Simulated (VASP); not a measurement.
VASP runs on ReNCl$_{4}$ (space group I4) share one base input (PBEsol GGA, plane waves, VASP's PBE PAW potentials (set 64)) and change the settings named in each case.

**POSCAR**
```
ReNCl4
1
   -4.3640370000     4.3640370000     2.0355810000
    4.3640370000    -4.3640370000     2.0355810000
    4.3640370000     4.3640370000    -2.0355810000
Re N Cl
1 1 4
Direct
  0.0144200000   0.0144200000   0.0000000000
  0.4261800000   0.4261800000   0.0000000000
  0.1785800000   0.8608800000   0.1822200000
  0.8608800000   0.6786600000   0.6823000000
  0.6786600000   0.9963600000   0.8177800000
  0.9963600000   0.1785800000   0.3177000000
```

**KPOINTS**
```
Automatic mesh
0
Gamma
5 5 5
0 0 0
```

### INCAR
```
SYSTEM = ReNCl4
PREC = Accurate
ENCUT = 400
EDIFF = 1E-6
NELM = 100
ALGO = Normal
LREAL = .FALSE.
LASPH = .TRUE.
ISMEAR = 0
SIGMA = 0.01
GGA = PS
LMAXMIX = 6
LWAVE = .FALSE.
LCHARG = .FALSE.
ISIF = 2
```

POTCAR, in this order: Re N Cl (PBE.64 set). Program: vasp_std.

Task: The input is changed, and against the base run the pressure hardly moves; the largest force rises by 0.043 eV/Å; the band gap decreases by 0.03 eV. What was changed between the two runs?
(A) KPOINTS 2×2×2 Γ-centred mesh
(B) GGA_COMPAT = .FALSE., LNONCOLLINEAR = .TRUE., LSORBIT = .TRUE., MAGMOM = 0.0 0.0 0.0 0.0 0.0 0.0 0.0 0.0 0.0 0.0 0.0 0.0 0.0 0.0 0.0 0.0 0.0 0.0, program vasp_ncl
(C) GGA removed, POTCAR Re N Cl (LDA.64 set)

Result: B, GGA_COMPAT = .FALSE., LNONCOLLINEAR = .TRUE., LSORBIT = .TRUE., MAGMOM = 0.0 0.0 0.0 0.0 0.0 0.0 0.0 0.0 0.0 0.0 0.0 0.0 0.0 0.0 0.0 0.0 0.0 0.0, program vasp_ncl

At this cut-off the stress carries a Pulay error, which pulls relaxed volumes low. Unless said otherwise, spin-orbit coupling is left out, though it shifts the bands of the heavy elements here.

The structure comes from a computed database's ReNCl4 entry (I4); how it stands against other phases isn't given here. The cell was not relaxed at this level, forces remain on its atoms, and it may have been scaled.
